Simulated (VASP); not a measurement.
Here is the system:

P is modelled in the orthorhombic space group Cmce (No. 64), Pearson symbol oS8. Lattice parameters: a = 3.315 Å, b = 11.139 Å, c = 4.546 Å, α = β = γ = 90.00°. P on 8f is coordinated by 3 P at 2.228–2.258 Å (trigonal pyramidal). (Neighbours: up to the widest gap in distance over summed covalent radii, below 1.35, at either atom.)
(The calculation used a cell of 4 atoms; values per cell refer to that cell.)

Calculation: PBE GGA, VASP's PBE PAW potentials (set 64) (plane waves; VASP 6.6.1). Numerical set-up: 480 eV cut-off, 6×6×6 Γ-centred mesh, Gaussian smearing of 0.050 eV, potentials P.

Without a dispersion term in the relaxation, distances and binding between the weakly bound layers, chains or molecules are unreliable, and so is what depends on them.

Each relaxation starts from this cell; other phases were not tried.

Problem. The cell is relaxed at 10 GPa. What happens?

Solution. The volume per atom goes from 20.98 to 15.23 Å³ (-27.4 %), and the cell becomes a = 3.3711 Å, b = 9.7480 Å, c = 3.7068 Å, α = β = γ = 90.00°, space group Cmce. The gap on the mesh, 0.13 eV at the start, closes.

Problem. The cell is relaxed at 20 GPa. What happens?

Solution. The volume per atom goes from 20.98 to 13.61 Å³ (-35.1 %), and the cell becomes a = 3.2848 Å, b = 9.4327 Å, c = 3.5147 Å, α = β = γ = 90.00°, space group Cmce. The gap on the mesh, 0.13 eV at the start, closes.

Failed runs are left out, and for metals the shear rows, which the mesh's noise covers.

The compound is P in the black structure.
